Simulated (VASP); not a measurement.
# CoRe2 in VASP: single point with PBEsol

Aim: the single point of CoRe2 with PBEsol.

Everything below comes from runs of VASP 6.6.1. Logs are shortened: lines on timing, memory, paths and dates and some standing lists are left out, and cuts for length are marked.

### 1 The cell of the first run

The cell holds a slab with vacuum, 3 atoms: a = 2.761 Å, b = 2.761 Å, c = 18.322 Å, α = 90.00°, β = 90.00°, γ = 120.00°.

### 2 Single point, PBEsol, collinear spin, ferromagnetic start

Contents of INCAR:

```
PREC     = Accurate       # precision mode
ENCUT    = 520            # plane-wave cutoff, eV
EDIFF    = 1E-6           # SCF threshold, eV
ISMEAR   = -1             # smearing method
SIGMA    = 0.1            # smearing width, eV
LREAL    = F              # projectors in reciprocal space
LASPH    = T              # aspherical terms in the spheres
NELM     = 150            # most SCF steps
ALGO     = Normal         # electronic algorithm
ISIF     = 2              # what is computed and relaxed
LWAVE    = F              # write WAVECAR
LCHARG   = F              # write CHGCAR
ISPIN    = 2              # spin polarisation
MAGMOM   = 0 0 2          # initial moments
LORBIT   = 11             # projections on sites
LMAXMIX  = 4              # l up to which the mixer works
GGA      = PS             # functional
NBANDS   = 22             # bands
```

Contents of KPOINTS:

```
Automatic mesh
0
Gamma
  14 14 1
```

Contents of POSCAR:

```
CoRe2
1.0
    2.7608000000      0.0000000000      0.0000000000
   -1.3804000000      2.3909230000      0.0000000000
    0.0000000000      0.0000000000     18.3215460000
Re Co
2 1
Direct
    0.0000000000      0.0000000000      0.3820640000
    0.6666670000      0.3333330000      0.5037290000
    0.0000000000      0.0000000000      0.6179360000
```

Potentials or basis: VASP PAW PBE potentials, release 64 (Re, Co).

On the command line:

```console
cat potpaw_PBE.64/Re/POTCAR potpaw_PBE.64/Co/POTCAR > POTCAR
mpirun -np 1 vasp_std > vasp.out
```

OUTCAR:

```text
PREC = Accurate
   ENCUT = 520
   EDIFF = 1E-6
   ISMEAR = -1
   LREAL = F
   LASPH = T
   NELM = 150
   ISIF = 2
   ISPIN = 2
   LORBIT = 11
   GGA = PS

 ion  position               nearest neighbor table
   1  0.000  0.000  0.382-   2 2.74   2 2.74   2 2.74
   2  0.667  0.333  0.504-   3 2.63   3 2.63   3 2.63   1 2.74   1 2.74   1 2.74
   3  0.000  0.000  0.618-   2 2.63   2 2.63   2 2.63

  LATTYP: Found a hexagonal cell.
 ALAT       =     2.7608000000
 C/A-ratio  =     6.6363177340

  Lattice vectors:

 A1 = (   2.7608000000,   0.0000000000,   0.0000000000)
 A2 = (  -1.3804000000,   2.3909230000,   0.0000000000)
 A3 = (   0.0000000000,   0.0000000000,  18.3215460000)

Analysis of symmetry for initial positions (statically):
=====================================================================
 Subroutine PRICEL returns:
 Original cell was already a primitive cell.

 Routine SETGRP: Setting up the symmetry group for a
 hexagonal supercell.

 Subroutine GETGRP returns: Found  6 space group operations
 (whereof  6 operations were pure point group operations)
 out of a pool of 24 trial point group operations.

The static configuration has the point symmetry C_3v.

Analysis of symmetry for dynamics (positions and initial velocities):
=====================================================================
 Subroutine PRICEL returns:
 Original cell was already a primitive cell.

 Routine SETGRP: Setting up the symmetry group for a
 hexagonal supercell.

 Subroutine GETGRP returns: Found  6 space group operations
 (whereof  6 operations were pure point group operations)
 out of a pool of 24 trial point group operations.

The dynamic configuration has the point symmetry C_3v.

Analysis of structural, dynamic, and magnetic symmetry:
=====================================================================
 Subroutine PRICEL returns:
 Original cell was already a primitive cell.

 Routine SETGRP: Setting up the symmetry group for a
 hexagonal supercell.

 Subroutine GETGRP returns: Found  6 space group operations
 (whereof  6 operations were pure point group operations)
 out of a pool of 24 trial point group operations.

The overall configuration has the point symmetry C_3v.

 Subroutine INISYM returns: Found  6 space group operations
 (whereof  6 operations are pure point group operations),
 and found     1 'primitive' translations

----------------------------------------------------------------------------------------

                                     Primitive cell

  volume of cell :     120.9380

  direct lattice vectors                    reciprocal lattice vectors
     2.760800000  0.000000000  0.000000000     0.362213851  0.209124259  0.000000000
    -1.380400000  2.390923000  0.000000000     0.000000000  0.418248517  0.000000000
     0.000000000  0.000000000 18.321546000     0.000000000  0.000000000  0.054580547

  length of vectors
     2.760800000  2.760800056 18.321546000     0.418248526  0.418248517  0.054580547

  position of ions in fractional coordinates (direct lattice)
     0.000000000  0.000000000  0.382064000
     0.666667000  0.333333000  0.503729000
     0.000000000  0.000000000  0.617936000

  ion indices of the primitive-cell ions
   primitive index   ion index
                 1           1
                 2           2
                 3           3

----------------------------------------------------------------------------------------

 KPOINTS: Automatic mesh

Automatic generation of k-mesh.
 Grid dimensions read from file:
 generate k-points for:   14   14    1

 Generating k-lattice:

  Cartesian coordinates                     Fractional coordinates (reciprocal lattice)
     0.025872418  0.014937447  0.000000000     0.071428571  0.000000000  0.000000000
     0.000000000  0.029874894  0.000000000     0.000000000  0.071428571  0.000000000
     0.000000000  0.000000000  0.054580547     0.000000000  0.000000000  1.000000000

  Length of vectors
     0.029874895  0.029874894  0.054580547

  Shift w.r.t. Gamma in fractional coordinates (k-lattice)
     0.000000000  0.000000000  0.000000000

 Subroutine IBZKPT returns following result:
 ===========================================

 Found     24 irreducible k-points:

 Following reciprocal coordinates:
            Coordinates               Weight
  0.000000  0.000000  0.000000      1.000000
  0.071429  0.000000  0.000000      6.000000
  0.142857  0.000000  0.000000      6.000000
  0.214286  0.000000  0.000000      6.000000
  0.285714  0.000000  0.000000      6.000000
  0.357143  0.000000  0.000000      6.000000
[... 16 lines left out ...]
  0.285714  0.285714  0.000000      6.000000
  0.357143  0.285714  0.000000      6.000000
   k-points           NKPTS =     24   k-points in BZ     NKDIM =     24   number of bands    NBANDS=     22
   number of dos      NEDOS =    301   number of ions     NIONS =      3
   total plane-waves  NPLWV =  80640
   dimension x,y,z NGX =    24 NGY =   24 NGZ =  140
   dimension x,y,z NGXF=    48 NGYF=   48 NGZF=  280
   ions per type =               2   1
   NGX,Y,Z   is equivalent  to a cutoff of  14.45, 14.45, 12.70 a.u.
   NGXF,Y,Z  is equivalent  to a cutoff of  28.90, 28.90, 25.41 a.u.
 SYSTEM =  unknown system
   PREC   = accura    normal or accurate (medium, high low for compatibility)
   ISTART =      0    job   : 0-new  1-cont  2-samecut
   ICHARG =      2    charge: 1-file 2-atom 10-const
   ISPIN  =      2    spin polarized calculation?
   LNONCOLLINEAR =      F non collinear calculations
   LSORBIT =      F    spin-orbit coupling
   LASPH  =      T    aspherical Exc in radial PAW
   ENCUT  =  520.0 eV  38.22 Ry    6.18 a.u.   5.13  5.13 34.07*2*pi/ulx,y,z
   NELM   =    150;   NELMIN=  2; NELMDL= -5     # of ELM steps
   EDIFF  = 0.1E-05   stopping-criterion for ELM
   LREAL  =      F    real-space projection
   EDIFFG = 0.1E-04   stopping-criterion for IOM
   NSW    =      0    number of steps for IOM
   IBRION =     -1    ionic relax: 0-MD 1-quasi-New 2-CG
   NFREE  =      0    steps in history (QN), initial steepest desc. (CG)
   ISIF   =      2    stress and relaxation
   ISYM   =      2    0-nonsym 1-usesym 2-fastsym
   POTIM  = 0.5000    time-step for ionic-motion
   TEBEG  =    0.0;   TEEND  =   0.0 temperature during run
   PSTRESS=    0.0 pullay stress
   NELECT =      23.0000    total number of electrons
   NUPDOWN=      -1.0000    fix difference up-down
   EMIN   =  10.00;   EMAX   =-10.00  energy-range for DOS
   EFERMI =   0.00;   METHOD = LEGACY
   ISMEAR =    -1;   SIGMA  =   0.10  broadening in eV -4-tet -1-fermi 0-gaus
   EFERMI_NEDOS =   21; number of points for ismear=-14 and -15
   IALGO  =     38    algorithm
   IMIX   =      4    mixing-type and parameters
     AMIX     =   0.40;   BMIX     =  1.00
     AMIX_MAG =   1.60;   BMIX_MAG =  1.00
  volume/ion in A,a.u.               =      40.31       272.04
  Fermi-wavevector in a.u.,A,eV,Ry     =   0.941448  1.779080 12.059187  0.886325
  Thomas-Fermi vector in A             =   2.068960
   LORBIT       =     11    0 simple, 1 ext, 2 COOP (PROOUT), +10 PAW based schemes
   GGA     = PS    functional components
   LHFCALC =     F    Hartree Fock is set to
   AEXX    =    0.0000 exact exchange contribution
   IVDW    =     0    specifies the selected vdW correction
   LEPSILON=     F    determine dielectric tensor
   LRPA    =     F    only Hartree local field effects (RPA)
 spin polarized calculation
  energy-cutoff  :      520.00
  volume of cell :      120.94
 maximum number of plane-waves:      3277
 NGX is ok and might be reduce to    24
   NGX = 11   NGY = 11   NGZ = 69

 number of electron      23.0000001 magnetization       1.7101865

 Free energy of the ion-electron system (eV)
  ---------------------------------------------------
  ext. energy  EPLUGINS =         0.00000000
  ---------------------------------------------------
  free energy    TOTEN  =       -31.67456665 eV

  energy without entropy =      -31.53298648  energy(sigma->0) =      -31.60377656

 E-fermi :  -0.3306     XC(G=0):  -5.8006

 val. band max:       -0.3342837589   @ k =   0.2143   0.0000   0.0000
 cond. band min:      -0.3197233766   @ k =   0.1429   0.0714   0.0000
 fundamental gap:      0.0145603823
 Fermi energy:        -0.3305910188

 spin component 1

 k-point     1 :       0.0000    0.0000    0.0000
  band No.  band energies     occupation
      1      -9.1631      1.00000
      2      -7.1272      1.00000
      3      -5.6017      1.00000
      4      -2.6765      1.00000
      5      -2.4817      1.00000
      6      -2.4817      1.00000
[... 14 lines left out ...]
     21       4.8320      0.00000
     22       5.8985      0.00000

 k-point     2 :       0.0714    0.0000    0.0000
  band No.  band energies     occupation
      1      -8.9617      1.00000
      2      -6.9188      1.00000
      3      -5.4788      1.00000
      4      -2.7632      1.00000
      5      -2.5949      1.00000
      6      -2.4233      1.00000
[... 14 lines left out ...]
     21       5.0243      0.00000
     22       6.0289      0.00000
[... 508 lines left out ...]
      6      -2.7795      1.00000
[... 14 lines left out ...]
     21       8.1046      0.00000
     22       9.8310      0.00000

 k-point    24 :       0.3571    0.2857    0.0000
  band No.  band energies     occupation
      1      -4.8394      1.00000
      2      -4.3735      1.00000
      3      -4.0010      1.00000
      4      -3.8373      1.00000
      5      -3.5357      1.00000
      6      -2.7006      1.00000
[... 14 lines left out ...]
     21       8.5158      0.00000
     22       9.5101      0.00000
 Fermi energy:        -0.3305910188

 spin component 2

 k-point     1 :       0.0000    0.0000    0.0000
  band No.  band energies     occupation
      1      -9.1243      1.00000
      2      -7.0823      1.00000
      3      -5.4447      1.00000
      4      -2.3027      1.00000
      5      -1.9376      1.00000
      6      -1.9376      1.00000
[... 14 lines left out ...]
     21       4.8261      0.00000
     22       5.9169      0.00000

 k-point     2 :       0.0714    0.0000    0.0000
  band No.  band energies     occupation
      1      -8.9228      1.00000
      2      -6.8738      1.00000
      3      -5.3239      1.00000
      4      -2.3581      1.00000
      5      -2.1402      1.00000
      6      -1.7723      1.00000
[... 14 lines left out ...]
     21       5.0194      0.00000
     22       6.0473      0.00000
[... 523 lines left out ...]
     21       8.2196      0.00000
     22       9.9115      0.00000

 k-point    24 :       0.3571    0.2857    0.0000
  band No.  band energies     occupation
      1      -4.7307      1.00000
      2      -4.2198      1.00000
      3      -3.9028      1.00000
      4      -3.4861      1.00000
      5      -3.1613      1.00000
      6      -2.1017      1.00000
[... 14 lines left out ...]
     21       8.6184      0.00000
     22       9.6004      0.00000

------------------------ aborting loop because EDIFF is reached ----------------------------------------

  FORCE on cell =-STRESS in cart. coord.  units (eV):
  Direction    XX          YY          ZZ          XY          YZ          ZX
  --------------------------------------------------------------------------------------
  -------------------------------------------------------------------------------------
  Total       -7.0214837     -7.0214841     -5.9607533      0.0000000      0.0000000      0.0000000
  in kB      -93.0201043    -93.0201094    -78.9676247      0.0000000      0.0000000      0.0000000
  external PRESSURE =     -88.3359461 kB  Pullay stress =       0.0000000 kB

 VOLUME and BASIS-vectors are now :
 -----------------------------------------------------------------------------
  energy-cutoff  :      520.00
  volume of cell :      120.94
      direct lattice vectors                 reciprocal lattice vectors
     2.760800000  0.000000000  0.000000000     0.362213851  0.209124259  0.000000000
    -1.380400000  2.390923000  0.000000000     0.000000000  0.418248517  0.000000000
     0.000000000  0.000000000 18.321546000     0.000000000  0.000000000  0.054580547

 POSITION                                       TOTAL-FORCE (eV/Angst)
 -----------------------------------------------------------------------------------
      0.00000      0.00000      7.00000        -0.000000      0.000000      1.638251
      1.38040      0.79697      9.22909         0.000000     -0.000000     -0.545387
      0.00000      0.00000     11.32154        -0.000000      0.000000     -1.092864
 -----------------------------------------------------------------------------------
    total drift:                               -0.000028      0.000016      0.000554

  FREE ENERGIE OF THE ION-ELECTRON SYSTEM (eV)
  ---------------------------------------------------
  free  energy   TOTEN  =       -31.6745666454 eV

  energy  without entropy=      -31.5329864833  energy(sigma->0) =      -31.60377656

 total charge

# of ion       s       p       d       tot
------------------------------------------
    1        0.610   0.513   4.747   5.870
    2        0.612   0.627   4.788   6.027
    3        0.422   0.315   7.217   7.954
--------------------------------------------------
tot          1.644   1.455  16.752  19.851

 magnetization (x)

# of ion       s       p       d       tot
------------------------------------------
    1       -0.001   0.006   0.120   0.125
    2       -0.001  -0.010   0.038   0.027
    3       -0.000  -0.020   1.608   1.588
--------------------------------------------------
tot         -0.002  -0.025   1.766   1.739
```

Run time: 6.5 min. Hardware: 1 thread of AMD EPYC 7R13 (Zen 3), shared host; peak memory 0.36 GiB.

What came out:

```yaml
Free_energy: -31.6746 eV
Largest_force: 1.638 eV/Å
Net_moment: 1.71 μB per cell
Site_moments: Re +0.12, +0.03; Co +1.59 μB
Valence_electrons_inside_the_program's_atomic_spheres: Re 5.87, 6.03; Co 7.95
```

Forces on the atoms (eV/Å):
```
Re   0.000  0.000  1.638
Re   0.000  0.000 -0.545
Co   0.000  0.000 -1.093
```

Levels at points of the mesh, in eV from the Fermi level:
Spin up:
| k point | band 10 | band 11 | band 12 | band 13 | band 14 | band 15 |
| --- | --- | --- | --- | --- | --- | --- |
| (0.00, 0.00, 0.00) | -1.11 | -1.11 | -0.96 | -0.96 | -0.65 | 0.67 |
| (0.50, 0.00, 0.00) | -0.44 | -0.14 | 0.16 | 1.97 | 2.44 | 3.12 |
Spin down:
```tsv
k point	band 8	band 9	band 10	band 11	band 12	band 13	band 14	band 15
(0.00, 0.00, 0.00)	-1.12	-0.90	-0.58	-0.58	-0.44	0.20	0.20	0.69
(0.50, 0.00, 0.00)	-0.44	0.11	0.17	0.85	0.87	2.24	2.59	3.23
```

Caveat: the PAW data sets were made with another functional, which shifts forces and pressure a little; spin-orbit coupling is left out, which moves the levels of the heavy elements.
